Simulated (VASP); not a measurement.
Level of theory: rev-vdW-DF2, VASP's PBE PAW potentials (set 64) (plane waves; VASP 6.6.1).

Input for VASP

### KPOINTS
```
Automatic mesh
0
Gamma
8 8 8
0 0 0
```

### INCAR
```
# general
SYSTEM    =  EuS
PREC      =  Accurate
ENCUT     =  520
LREAL     =  F
LASPH     =  T

# electronic loop
EDIFF     =  1E-7
NELM      =  100
ALGO      =  Normal
LMAXMIX   =  6

# smearing
ISMEAR    =  0
SIGMA     =  0.05

# functional
GGA       =  MK
LUSE_VDW  =  T
AGGAC     =  0.0
PARAM1    =  0.1234568
PARAM2    =  0.7114
ZAB_VDW   =  -1.8867

# ions
ISIF      =  2

# output
LWAVE     =  F
LCHARG    =  F
```

### POSCAR
```
EuS
1.0
  0.0000000000   2.8527669532   2.8527669532
  2.8527669532   0.0000000000   2.8527669532
  2.8527669532   2.8527669532   0.0000000000
Eu S
1 1
direct
  0.0000000000   0.0000000000   0.0000000000
  0.5000000000   0.5000000000   0.5000000000
```

POTCAR, in this order: Eu_2 S (PBE.64 set). Program: vasp_std.

Output of the run:

OSZICAR:
```
       N       E                     dE             d eps       ncg     rms          rms(c)
DAV:   1     0.756085149335E+02    0.75609E+02   -0.59257E+03   662   0.114E+03
DAV:   2    -0.159483624972E+01   -0.77203E+02   -0.72575E+02   954   0.291E+02
DAV:   3    -0.748722695694E+01   -0.58924E+01   -0.57130E+01  1022   0.659E+01
DAV:   4    -0.758247878029E+01   -0.95252E-01   -0.95057E-01  1044   0.725E+00
DAV:   5    -0.758410097037E+01   -0.16222E-02   -0.16208E-02   999   0.814E-01    0.166E+01
DAV:   6    -0.729810219982E+01    0.28600E+00   -0.86672E-01  1036   0.578E+00    0.114E+01
DAV:   7    -0.730862926963E+01   -0.10527E-01   -0.19123E-01  1113   0.301E+00    0.300E+00
DAV:   8    -0.730602299524E+01    0.26063E-02   -0.31422E-02  1033   0.122E+00    0.132E-01
DAV:   9    -0.730617758506E+01   -0.15459E-03   -0.75484E-04   811   0.240E-01    0.948E-02
DAV:  10    -0.730633409647E+01   -0.15651E-03   -0.31131E-04   825   0.127E-01    0.659E-02
DAV:  11    -0.730632615416E+01    0.79423E-05   -0.60091E-05  1041   0.603E-02    0.138E-02
DAV:  12    -0.730632699596E+01   -0.84179E-06   -0.27399E-06   829   0.141E-02    0.124E-02
DAV:  13    -0.730632705545E+01   -0.59488E-07   -0.27661E-07   884   0.509E-03
   1 F= -.73063271E+01 E0= -.73063271E+01  d E =-.131744E-11
```

File OUTCAR:
```
------------------------ aborting loop because EDIFF is reached ----------------------------------------
  FORCE on cell =-STRESS in cart. coord.  units (eV):
  Direction    XX          YY          ZZ          XY          YZ          ZX
  --------------------------------------------------------------------------------------
  Total        1.2879551      1.2879551      1.2879551     -0.0000000      0.0000000      0.0000000
  in kB       44.4408563     44.4408563     44.4408563     -0.0000000      0.0000000      0.0000000
  external PRESSURE =      44.4408563 kB  Pullay stress =       0.0000000 kB
  volume of cell :       46.43
      direct lattice vectors                 reciprocal lattice vectors
     0.000000000  2.852766953  2.852766953    -0.175268435  0.175268435  0.175268435
     2.852766953  0.000000000  2.852766953     0.175268435 -0.175268435  0.175268435
     2.852766953  2.852766953  0.000000000     0.175268435  0.175268435 -0.175268435
  FREE ENERGIE OF THE ION-ELECTRON SYSTEM (eV)
  ---------------------------------------------------
  free  energy   TOTEN  =        -7.3063270554 eV

  energy  without entropy=       -7.3063270554  energy(sigma->0) =       -7.30632706
```
(Selected blocks of OUTCAR.)

The 4f electrons are frozen in the core of the lanthanide potential, so 4f levels, which can set the real gap, and their magnetism are missing.

The compound is EuS in the rock salt structure. This cell is one point of a volume scan, at 0.94 of the reference volume.
